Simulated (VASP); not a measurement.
# ScIn (P4/mmm) in VASP: notebook

Runs on ScIn. Level: PBEsol. Tasks: single point.

Program: VASP 6.6.1. These are calculated values, not measurements. Logs are shortened: lines on timing, memory, paths and dates and some standing lists are left out, and cuts for length are marked.

## 1. The cell of the first run

The structure is tetragonal, space group P4/mmm (No. 123). Conventional cell: a = 3.143 Å, b = 3.143 Å, c = 4.270 Å, α = 90.00°, β = 90.00°, γ = 90.00°. Sc (site symmetry 4/mmm) has 8 In at 3.08 Å and 4 Sc at 3.14 Å within 4.1 Å. In (site symmetry 4/mmm) has 8 Sc at 3.08 Å and 4 In at 3.14 Å within 4.1 Å.

## 2. Single point, PBEsol

The input, INCAR:

```
PREC = Accurate
ENCUT = 500
EDIFF = 1E-6
ISMEAR = 1
SIGMA = 0.1
LREAL = False
LASPH = True
NELM = 120
ALGO = Normal
ISIF = 2
LWAVE = False
LCHARG = True
GGA = PS
LELF = True
LVHAR = True
NBANDS = 19
GGA_COMPAT = False
```

The input, KPOINTS:

```
regular mesh
0
Gamma
  6 6 4
```

The input, POSCAR:

```
ScIn
1.0
    3.1428893741      0.0000000000      0.0000000000
    0.0000000000      3.1428893741      0.0000000000
    0.0000000000      0.0000000000      4.2702025721
Sc In
1 1
Direct
    0.0000000000      0.0000000000      0.0000000000
    0.5000000000      0.5000000000      0.5000000000
```

Potentials or basis: VASP PAW PBE potentials, release 64 (Sc_sv, In_d).

Command:

```console
> cat potpaw_PBE.64/Sc_sv/POTCAR potpaw_PBE.64/In_d/POTCAR > POTCAR
> mpirun -np 1 vasp_std > vasp.out
```

OUTCAR:

```text
PREC = Accurate
   ENCUT = 500
   EDIFF = 1E-6
   ISMEAR = 1
   LREAL = False
   LASPH = True
   NELM = 120
   ISIF = 2
   GGA = PS

 ion  position               nearest neighbor table
   1  0.000  0.000  0.000-   2 3.08   2 3.08   2 3.08   2 3.08   2 3.08   2 3.08   2 3.08   2 3.08

   2  0.500  0.500  0.500-   1 3.08   1 3.08   1 3.08   1 3.08   1 3.08   1 3.08   1 3.08   1 3.08

  LATTYP: Found a simple tetragonal cell.
 ALAT       =     3.1428893741
 C/A-ratio  =     1.3586868845

  Lattice vectors:

 A1 = (   3.1428893741,   0.0000000000,   0.0000000000)
 A2 = (   0.0000000000,   3.1428893741,   0.0000000000)
 A3 = (   0.0000000000,   0.0000000000,   4.2702025721)

Analysis of symmetry for initial positions (statically):
=====================================================================
 Subroutine PRICEL returns:
 Original cell was already a primitive cell.

 Routine SETGRP: Setting up the symmetry group for a
 simple tetragonal supercell.

 Subroutine GETGRP returns: Found 16 space group operations
 (whereof 16 operations were pure point group operations)
 out of a pool of 16 trial point group operations.

The static configuration has the point symmetry D_4h.

Analysis of symmetry for dynamics (positions and initial velocities):
=====================================================================
 Subroutine PRICEL returns:
 Original cell was already a primitive cell.

 Routine SETGRP: Setting up the symmetry group for a
 simple tetragonal supercell.

 Subroutine GETGRP returns: Found 16 space group operations
 (whereof 16 operations were pure point group operations)
 out of a pool of 16 trial point group operations.

The dynamic configuration has the point symmetry D_4h.

 Subroutine INISYM returns: Found 16 space group operations
 (whereof 16 operations are pure point group operations),
 and found     1 'primitive' translations

----------------------------------------------------------------------------------------

                                     Primitive cell

  volume of cell :      42.1800

  direct lattice vectors                    reciprocal lattice vectors
     3.142889374  0.000000000  0.000000000     0.318178555  0.000000000  0.000000000
     0.000000000  3.142889374  0.000000000     0.000000000  0.318178555  0.000000000
     0.000000000  0.000000000  4.270202572     0.000000000  0.000000000  0.234180928

  length of vectors
     3.142889374  3.142889374  4.270202572     0.318178555  0.318178555  0.234180928

  position of ions in fractional coordinates (direct lattice)
     0.000000000  0.000000000  0.000000000
     0.500000000  0.500000000  0.500000000

  ion indices of the primitive-cell ions
   primitive index   ion index
                 1           1
                 2           2

----------------------------------------------------------------------------------------

 KPOINTS: regular mesh

Automatic generation of k-mesh.
 Grid dimensions read from file:
 generate k-points for:    6    6    4

 Generating k-lattice:

  Cartesian coordinates                     Fractional coordinates (reciprocal lattice)
     0.053029759  0.000000000  0.000000000     0.166666667  0.000000000  0.000000000
     0.000000000  0.053029759  0.000000000     0.000000000  0.166666667  0.000000000
     0.000000000  0.000000000  0.058545232     0.000000000  0.000000000  0.250000000

  Length of vectors
     0.053029759  0.053029759  0.058545232

  Shift w.r.t. Gamma in fractional coordinates (k-lattice)
     0.000000000  0.000000000  0.000000000

 Subroutine IBZKPT returns following result:
 ===========================================

 Found     30 irreducible k-points:

 Following reciprocal coordinates:
            Coordinates               Weight
  0.000000  0.000000  0.000000      1.000000
  0.166667  0.000000  0.000000      4.000000
  0.333333  0.000000  0.000000      4.000000
  0.500000  0.000000  0.000000      2.000000
  0.166667  0.166667  0.000000      4.000000
  0.333333  0.166667  0.000000      8.000000
[... 16 lines left out ...]
  0.333333  0.000000  0.500000      4.000000
  0.500000  0.000000  0.500000      2.000000
 [... further k-points ...]
   k-points           NKPTS =     30   k-points in BZ     NKDIM =     30   number of bands    NBANDS=     19
   number of dos      NEDOS =    301   number of ions     NIONS =      2
   total plane-waves  NPLWV =  18432
   dimension x,y,z NGX =    24 NGY =   24 NGZ =   32
   dimension x,y,z NGXF=    48 NGYF=   48 NGZF=   64
   ions per type =               1   1
   NGX,Y,Z   is equivalent  to a cutoff of  12.70, 12.70, 12.46 a.u.
   NGXF,Y,Z  is equivalent  to a cutoff of  25.39, 25.39, 24.92 a.u.
 SYSTEM =  unknown system
   PREC   = accura    normal or accurate (medium, high low for compatibility)
   ISTART =      0    job   : 0-new  1-cont  2-samecut
   ICHARG =      2    charge: 1-file 2-atom 10-const
   ISPIN  =      1    spin polarized calculation?
   LNONCOLLINEAR =      F non collinear calculations
   LSORBIT =      F    spin-orbit coupling
   LASPH  =      T    aspherical Exc in radial PAW
   ENCUT  =  500.0 eV  36.75 Ry    6.06 a.u.   5.73  5.73  7.79*2*pi/ulx,y,z
   NELM   =    120;   NELMIN=  2; NELMDL= -5     # of ELM steps
   EDIFF  = 0.1E-05   stopping-criterion for ELM
   LREAL  =      F    real-space projection
   EDIFFG = 0.1E-04   stopping-criterion for IOM
   NSW    =      0    number of steps for IOM
   IBRION =     -1    ionic relax: 0-MD 1-quasi-New 2-CG
   NFREE  =      0    steps in history (QN), initial steepest desc. (CG)
   ISIF   =      2    stress and relaxation
   ISYM   =      2    0-nonsym 1-usesym 2-fastsym
   POTIM  = 0.5000    time-step for ionic-motion
   TEBEG  =    0.0;   TEEND  =   0.0 temperature during run
   PSTRESS=    0.0 pullay stress
   NELECT =      24.0000    total number of electrons
   NUPDOWN=      -1.0000    fix difference up-down
   EMIN   =  10.00;   EMAX   =-10.00  energy-range for DOS
   EFERMI =   0.00;   METHOD = LEGACY
   ISMEAR =     1;   SIGMA  =   0.10  broadening in eV -4-tet -1-fermi 0-gaus
   EFERMI_NEDOS =   21; number of points for ismear=-14 and -15
   IALGO  =     38    algorithm
   IMIX   =      4    mixing-type and parameters
     AMIX     =   0.40;   BMIX     =  1.00
     AMIX_MAG =   1.60;   BMIX_MAG =  1.00
  volume/ion in A,a.u.               =      21.09       142.32
  Fermi-wavevector in a.u.,A,eV,Ry     =   1.356573  2.563550 25.038653  1.840289
  Thomas-Fermi vector in A             =   2.483564
   LORBIT       =      0    0 simple, 1 ext, 2 COOP (PROOUT), +10 PAW based schemes
   GGA     = PS    functional components
   LHFCALC =     F    Hartree Fock is set to
   AEXX    =    0.0000 exact exchange contribution
   IVDW    =     0    specifies the selected vdW correction
   LEPSILON=     F    determine dielectric tensor
   LRPA    =     F    only Hartree local field effects (RPA)
 non-spin polarized calculation
 Methfessel and Paxton  Order N= 1 SIGMA  =   0.10
  energy-cutoff  :      500.00
  volume of cell :       42.18
 maximum number of plane-waves:      1096
 NGX is ok and might be reduce to    24
   NGX = 11   NGY = 11   NGZ = 15

 number of electron      24.0000013 magnetization

 Free energy of the ion-electron system (eV)
  ---------------------------------------------------
  ext. energy  EPLUGINS =         0.00000000
  ---------------------------------------------------
  free energy    TOTEN  =       -10.59807846 eV

  energy without entropy =      -10.59826900  energy(sigma->0) =      -10.59814198

 E-fermi :   7.2866     XC(G=0): -11.0563

 val. band max:        7.2696294597   @ k =   0.1667   0.1667   0.0000
 cond. band min:       7.3108284446   @ k =   0.5000   0.0000   0.2500
 fundamental gap:      0.0411989850
 Fermi energy:         7.2865710554

 k-point     1 :       0.0000    0.0000    0.0000
  band No.  band energies     occupation
      1     -42.1130      2.00000
      2     -20.9040      2.00000
      3     -20.6788      2.00000
      4     -20.6788      2.00000
      5      -7.3050      2.00000
      6      -7.0667      2.00000
[... 11 lines left out ...]
     18      13.6054      0.00000
     19      13.6054      0.00000

 k-point     2 :       0.1667    0.0000    0.0000
  band No.  band energies     occupation
      1     -42.1047      2.00000
      2     -20.8953      2.00000
      3     -20.7610      2.00000
      4     -20.6719      2.00000
      5      -7.2325      2.00000
      6      -7.0064      2.00000
[... 11 lines left out ...]
     18      13.7239      0.00000
     19      14.4780      0.00000

 k-point     3 :       0.3333    0.0000    0.0000
  band No.  band energies     occupation
      1     -42.0880      2.00000
      2     -20.9221      2.00000
      3     -20.8777      2.00000
      4     -20.6581      2.00000
      5      -7.1519      2.00000
      6      -6.9764      2.00000
[... 11 lines left out ...]
     18      13.3814      0.00000
     19      16.4206      0.00000

 k-point     4 :       0.5000    0.0000    0.0000
  band No.  band energies     occupation
      1     -42.0797      2.00000
      2     -21.0011      2.00000
      3     -20.8689      2.00000
      4     -20.6511      2.00000
      5      -7.1281      2.00000
      6      -7.0253      2.00000
[... 11 lines left out ...]
     18      13.6969      0.00000
     19      14.8320      0.00000

 k-point     5 :       0.1667    0.1667    0.0000
  band No.  band energies     occupation
      1     -42.0965      2.00000
      2     -20.8863      2.00000
      3     -20.7570      2.00000
      4     -20.7486      2.00000
      5      -7.1304      2.00000
      6      -6.9769      2.00000
[... 11 lines left out ...]
     18      11.8147      0.00000
     19      14.1940      0.00000
[... 334 lines left out ...]
      2     -20.9264      2.00000
      3     -20.6791      2.00000
      4     -20.6791      2.00000
      5      -7.2989      2.00000
      6      -7.0175      2.00000
[... 11 lines left out ...]
     18      16.5514      0.00000
     19      17.1671      0.00000

 k-point    22 :       0.1667    0.0000    0.5000
  band No.  band energies     occupation
      1     -42.1040      2.00000
      2     -20.9151      2.00000
      3     -20.7598      2.00000
      4     -20.6718      2.00000
      5      -7.2272      2.00000
      6      -6.9595      2.00000
[... 11 lines left out ...]
     18      16.1316      0.00000
     19      16.7331      0.00000

 k-point    23 :       0.3333    0.0000    0.5000
  band No.  band energies     occupation
      1     -42.0875      2.00000
      2     -20.9182      2.00000
      3     -20.8925      2.00000
      4     -20.6571      2.00000
      5      -7.1434      2.00000
      6      -7.0193      2.00000
[... 11 lines left out ...]
     18      13.4736      0.00000
     19      17.1478      0.00000

 k-point    24 :       0.5000    0.0000    0.5000
  band No.  band energies     occupation
      1     -42.0792      2.00000
      2     -20.9960      2.00000
      3     -20.8812      2.00000
      4     -20.6498      2.00000
      5      -7.1190      2.00000
      6      -7.0823      2.00000
[... 11 lines left out ...]
     18      12.7064      0.00000
     19      17.3941      0.00000

 [... further k-points ...]
[... 5 lines left out ...]
  --------------------------------------------------------------------------------------
  -------------------------------------------------------------------------------------
  Total        0.4339076      0.4339076      0.4409296      0.0000000      0.0000000      0.0000000
  in kB       16.4816697     16.4816697     16.7483938      0.0000000      0.0000000      0.0000000
  external PRESSURE =      16.5705777 kB  Pullay stress =       0.0000000 kB

 VOLUME and BASIS-vectors are now :
 -----------------------------------------------------------------------------
  energy-cutoff  :      500.00
  volume of cell :       42.18
      direct lattice vectors                 reciprocal lattice vectors
     3.142889374  0.000000000  0.000000000     0.318178555  0.000000000  0.000000000
     0.000000000  3.142889374  0.000000000     0.000000000  0.318178555  0.000000000
     0.000000000  0.000000000  4.270202572     0.000000000  0.000000000  0.234180928

 POSITION                                       TOTAL-FORCE (eV/Angst)
 -----------------------------------------------------------------------------------
      0.00000      0.00000      0.00000         0.000000      0.000000      0.000000
      1.57144      1.57144      2.13510         0.000000      0.000000      0.000000
 -----------------------------------------------------------------------------------
    total drift:                                0.000000      0.000000     -0.000000

  FREE ENERGIE OF THE ION-ELECTRON SYSTEM (eV)
  ---------------------------------------------------
  free  energy   TOTEN  =       -10.5980784633 eV

  energy  without entropy=      -10.5982690004  energy(sigma->0) =      -10.59814198
```

Run time: 26 s. Hardware: 1 thread of Intel Xeon 8259CL, shared host; peak memory 0.16 GiB.

What came out:

| Item | Value |
| --- | --- |
| Free energy | -10.5981 eV |
| Pressure | 1.7 GPa |
| Band gap on the k mesh | zero (band 12 reaches 7.64 eV, above the bottom of band 13 at 6.69 eV) |

Caveat: the k points lie up to 0.37 Å⁻¹ apart; the PAW data sets were made with another functional, which shifts forces and pressure a little; spin-orbit coupling is left out, which moves the levels of the heavy elements.

## 3. Single point, PBEsol

This run uses another cell than the first one, of 21.52 Å³/atom, 1.020 times its volume.

The input, INCAR:

```
SYSTEM = ScIn
ALGO = Normal
EDIFF = 1E-6
ENCUT = 500
GGA = PS
GGA_COMPAT = .FALSE.
ISIF = 2
ISMEAR = 1
LASPH = .TRUE.
LCHARG = .TRUE.
LELF = .TRUE.
LREAL = .FALSE.
LVHAR = .TRUE.
LWAVE = .FALSE.
NBANDS = 19
NELM = 120
PREC = Accurate
SIGMA = 0.1
```

The input, KPOINTS:

```
k-points
0
G
  6 6 4
  0 0 0
```

The input, POSCAR:

```
ScIn
1.0
    3.1641257573      0.0000000000      0.0000000000
    0.0000000000      3.1641257573      0.0000000000
    0.0000000000      0.0000000000      4.2990561674
Sc In
1 1
Direct
    0.0000000000      0.0000000000      0.0000000000
    0.5000000000      0.5000000000      0.5000000000
```

Potentials or basis: VASP PAW PBE potentials, release 64 (Sc_sv, In_d).

Command:

```console
> cat potpaw_PBE.64/Sc_sv/POTCAR potpaw_PBE.64/In_d/POTCAR > POTCAR
> mpirun -np 1 vasp_std > vasp.out
```

OUTCAR:

```text
SYSTEM = ScIn
   EDIFF = 1E-6
   ENCUT = 500
   GGA = PS
   ISIF = 2
   ISMEAR = 1
   LASPH = .TRUE.
   LREAL = .FALSE.
   NELM = 120
   PREC = Accurate

 ion  position               nearest neighbor table
   1  0.000  0.000  0.000-   2 3.10   2 3.10   2 3.10   2 3.10   2 3.10   2 3.10   2 3.10   2 3.10

   2  0.500  0.500  0.500-   1 3.10   1 3.10   1 3.10   1 3.10   1 3.10   1 3.10   1 3.10   1 3.10

  LATTYP: Found a simple tetragonal cell.
 ALAT       =     3.1641257573
 C/A-ratio  =     1.3586868845

  Lattice vectors:

 A1 = (   3.1641257573,   0.0000000000,   0.0000000000)
 A2 = (   0.0000000000,   3.1641257573,   0.0000000000)
 A3 = (   0.0000000000,   0.0000000000,   4.2990561674)

Analysis of symmetry for initial positions (statically):
=====================================================================
 Subroutine PRICEL returns:
 Original cell was already a primitive cell.

 Routine SETGRP: Setting up the symmetry group for a
 simple tetragonal supercell.

 Subroutine GETGRP returns: Found 16 space group operations
 (whereof 16 operations were pure point group operations)
 out of a pool of 16 trial point group operations.

[... 157 lines left out ...]
  ext. energy  EPLUGINS =         0.00000000
  ---------------------------------------------------
  free energy    TOTEN  =       -10.60302397 eV

  energy without entropy =      -10.60321399  energy(sigma->0) =      -10.60308731

 E-fermi :   7.0930     XC(G=0): -10.9599

 val. band max:        7.0728648070   @ k =   0.1667   0.1667   0.0000
 cond. band min:       7.1143793606   @ k =   0.5000   0.0000   0.2500
 fundamental gap:      0.0415145537
 Fermi energy:         7.0930034859

 k-point     1 :       0.0000    0.0000    0.0000
  band No.  band energies     occupation
      1     -42.3626      2.00000
      2     -21.1475      2.00000
      3     -20.9338      2.00000
      4     -20.9338      2.00000
      5      -7.4652      2.00000
      6      -7.2351      2.00000
[... 505 lines left out ...]
      6      -7.2519      2.00000
[... 11 lines left out ...]
     18      12.3663      0.00000
     19      17.0143      0.00000

 [... further k-points ...]
[... 5 lines left out ...]
  --------------------------------------------------------------------------------------
  -------------------------------------------------------------------------------------
  Total        0.0138370      0.0138370     -0.0002494      0.0000000      0.0000000      0.0000000
  in kB        0.5150784      0.5150784     -0.0092820      0.0000000      0.0000000      0.0000000
  external PRESSURE =       0.3402916 kB  Pullay stress =       0.0000000 kB

 VOLUME and BASIS-vectors are now :
 -----------------------------------------------------------------------------
  energy-cutoff  :      500.00
  volume of cell :       43.04
      direct lattice vectors                 reciprocal lattice vectors
     3.164125757  0.000000000  0.000000000     0.316043064  0.000000000  0.000000000
     0.000000000  3.164125757  0.000000000     0.000000000  0.316043064  0.000000000
     0.000000000  0.000000000  4.299056167     0.000000000  0.000000000  0.232609196

 POSITION                                       TOTAL-FORCE (eV/Angst)
 -----------------------------------------------------------------------------------
      0.00000      0.00000      0.00000         0.000000      0.000000      0.000000
      1.58206      1.58206      2.14953         0.000000      0.000000      0.000000
 -----------------------------------------------------------------------------------
    total drift:                                0.000000      0.000000     -0.000000

  FREE ENERGIE OF THE ION-ELECTRON SYSTEM (eV)
  ---------------------------------------------------
  free  energy   TOTEN  =       -10.6030239682 eV

  energy  without entropy=      -10.6032139857  energy(sigma->0) =      -10.60308731
```

OSZICAR:

```text
N       E                     dE             d eps       ncg     rms          rms(c)
DAV:   1     0.205699505237E+03    0.20570E+03   -0.11171E+04  1148   0.157E+03
DAV:   2     0.536150266151E+00   -0.20516E+03   -0.20224E+03  1140   0.420E+02
DAV:   3    -0.113691120791E+02   -0.11905E+02   -0.11774E+02  1362   0.121E+02
DAV:   4    -0.117336016283E+02   -0.36449E+00   -0.36356E+00  1583   0.219E+01
DAV:   5    -0.117463829957E+02   -0.12781E-01   -0.12781E-01  1631   0.384E+00    0.778E+00
DAV:   6    -0.106852720754E+02    0.10611E+01   -0.27602E+00  1515   0.171E+01    0.243E+00
DAV:   7    -0.106189194382E+02    0.66353E-01   -0.15213E-01  1530   0.480E+00    0.111E+00
DAV:   8    -0.106041981257E+02    0.14721E-01   -0.23096E-02  1537   0.158E+00    0.395E-01
DAV:   9    -0.106030150434E+02    0.11831E-02   -0.25751E-03  1398   0.616E-01    0.749E-02
DAV:  10    -0.106030265491E+02   -0.11506E-04   -0.16587E-04  1684   0.148E-01    0.310E-02
DAV:  11    -0.106030248127E+02    0.17364E-05   -0.15712E-05  1600   0.380E-02    0.922E-03
DAV:  12    -0.106030239682E+02    0.84450E-06   -0.10614E-06   855   0.105E-02
   1 F= -.10603024E+02 E0= -.10603087E+02  d E =0.190018E-03
```

It took 25 s on 1 thread of Intel Xeon 8259CL, shared host; peak memory 0.16 GiB.

What came out:

```
Free energy            : -10.6030 eV
Pressure               : 0.0 GPa
Band gap on the k mesh : zero (band 12 reaches 7.44 eV, above the bottom of band 13 at 6.41 eV)
```

Levels at points of the mesh, in eV from the Fermi level:
```
           k point  band 8  band 9  band 10  band 11  band 12  band 13  band 14  band 15  band 16  band 17
(0.00, 0.00, 0.00)  -14.10  -14.03    -8.88    -0.85    -0.19    -0.15     2.53     2.53     3.28     6.01
(0.50, 0.00, 0.00)  -14.08  -14.00    -5.24    -4.23    -1.11     0.14     1.76     2.64     4.23     5.31
(0.50, 0.50, 0.00)  -14.05  -13.82    -3.35    -1.00    -1.00     0.64     0.90     0.90     3.36     4.07
(0.00, 0.00, 0.50)  -14.10  -14.03    -7.56    -4.86    -0.16     1.32     1.77     1.77     3.26     9.08
(0.50, 0.00, 0.50)  -14.09  -13.97    -5.18    -2.75    -1.51    -0.55     2.06     2.16     2.57     3.66
(0.50, 0.50, 0.50)  -13.99  -13.82    -2.11    -2.09    -2.09    -0.69     2.40     3.90     4.07     4.07
```

Caveat: the k points lie up to 0.37 Å⁻¹ apart; the PAW data sets were made with another functional, which shifts forces and pressure a little; spin-orbit coupling is left out, which moves the levels of the heavy elements.

(Part 1 of 2 ends here.)
